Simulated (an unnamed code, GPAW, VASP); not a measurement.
# Code comparison for BaP4Pd2 (P1, 7 atoms in the cell)

Self-consistent single point, at a second geometry (atoms moved at random). First geometry:

```
CELL_PARAMETERS angstrom
     -3.42191     3.42191     2.98690
      3.42191    -3.42191     2.98690
      3.42191     3.42191    -2.98690
ATOMIC_POSITIONS crystal
  Ba 0.00000 0.00000 0.00000
  P  0.27381 0.50000 0.77381
  P  0.72619 0.50000 0.22619
  P  0.50000 0.72619 0.22619
  P  0.50000 0.27381 0.77381
  Pd 0.75000 0.25000 0.50000
  Pd 0.25000 0.75000 0.50000
```

Second geometry:
```xyz
7
Lattice="-3.4219 3.4219 2.9869 3.4219 -3.4219 2.9869 3.4219 3.4219 -2.9869" Properties=species:S:1:pos:R:3 pbc="T T T"
Ba    -0.0167    -0.0187     0.0509
P      3.4409     1.8856    -0.0396
P      0.0111     1.5475     3.0285
P      1.5746    -0.0504     2.9828
P      1.8550     3.4643    -0.0872
Pd     0.0380     3.4099     1.4643
Pd     3.3628     0.0275     1.5610
```

Shared settings, as the unnamed code writes them: kpoints.mp_grid.grid = 6 6 6; scf.occupations.method = fermi_dirac; scf.occupations.width = 0.136 eV. Potentials and cutoffs stand in the table.

```csv
code,model,ΔF from the first geometry (meV/atom),pressure (GPa),largest force (eV/Å),cutoff
unnamed code,"LDA (PW92), PAW files made with PBE",14.5,-4.50,0.9,default
GPAW,"LDA (Perdew-Wang 92), GPAW PAW datasets LDA (gpaw-data 1.0.1)",14.6,-3.90,0.932,550 eV
VASP,"LDA (PZ), VASP's LDA PAW potentials (set 64)",15.0,-4.25,0.868,300 eV
```

Size of the force on each atom (eV/Å): Sizes of forces hide their directions.

```
code      Ba1     P2     P3     P4     P5    Pd6    Pd7
------  -----  -----  -----  -----  -----  -----  -----
GPAW    0.406  0.932  0.539  0.720  0.660  0.170  0.751
VASP    0.416  0.868  0.480  0.721  0.678  0.171  0.759
```

On the unnamed code's run: spin polarisation is off.

The spread over the programs that give each value: ΔF from the first geometry within 0.5 meV/atom; pressure within 0.60 GPa; largest force within 0.064 eV/Å.

The unnamed code's pressure is given at a fixed set of plane waves, as the other plane-wave codes print theirs. The same LDA comes in different parametrisations, which differ slightly.

VASP's run is marked for a possible Pulay error in its stress at this cutoff; no cutoff test was made.

The starting cell comes from a database of computed structures (which also holds hypothetical and non-ambient phases and stackings), without a prior relaxation at this level. For this run, on top of that: atoms moved at random.

Left out of this page: Quantum ESPRESSO, CP2K and SIESTA (not drawn, or without a comparable value).

Keys are those of the unnamed code.
